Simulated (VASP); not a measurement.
OSZICAR of a VASP run on Sn (space group I4_1/amd):

**OSZICAR**
```
       N       E                     dE             d eps       ncg     rms          rms(c)
DAV:   1     0.130916549815E+03    0.13092E+03   -0.94423E+03  5970   0.108E+03
DAV:   2    -0.668839600757E+00   -0.13159E+03   -0.12998E+03  5984   0.277E+02
DAV:   3    -0.673682582898E+01   -0.60680E+01   -0.60367E+01  6760   0.671E+01
DAV:   4    -0.679839267117E+01   -0.61567E-01   -0.61401E-01  6378   0.660E+00
DAV:   5    -0.679926272945E+01   -0.87006E-03   -0.87004E-03  6392   0.763E-01    0.305E+00
DAV:   6    -0.670444357632E+01    0.94819E-01   -0.16844E-01  7098   0.513E+00    0.150E+00
DAV:   7    -0.668824734886E+01    0.16196E-01   -0.84849E-02  7170   0.360E+00    0.243E-01
DAV:   8    -0.668809398107E+01    0.15337E-03   -0.39080E-03  6138   0.592E-01    0.341E-02
DAV:   9    -0.668808618592E+01    0.77951E-05   -0.64930E-05  6334   0.802E-02    0.162E-02
DAV:  10    -0.668808612173E+01    0.64186E-07   -0.93857E-06  6160   0.291E-02
   1 F= -.66880861E+01 E0= -.66880460E+01  d E =-.120336E-03
```

Task: Which electronic solver shows in the log?

Result: It is blocked Davidson (ALGO = Normal, or the opening steps of other solvers). The INCAR had ALGO = Normal.

Task: Can the final energy be trusted as converged?

Result: Only as far as the electronic loop goes, which met its threshold. That says nothing about the basis: ENCUT = 180 eV is coarse for Sn with its 4d electrons in the valence (the base run has 300 eV), so the energy shouldn't be taken as converged with the cutoff. The run had EDIFF = 1E-6, NELM = 100 (PBE GGA, plane waves, VASP's PBE PAW potentials (set 64)).

The structure comes from a computed database's Sn entry; how it stands against other phases isn't given here. The cell was not relaxed at this level, and its volume differs by -4.4 % from the start's. The run is one of a series of settings (ENCUT = 180 against the base run), some of them coarse on purpose.
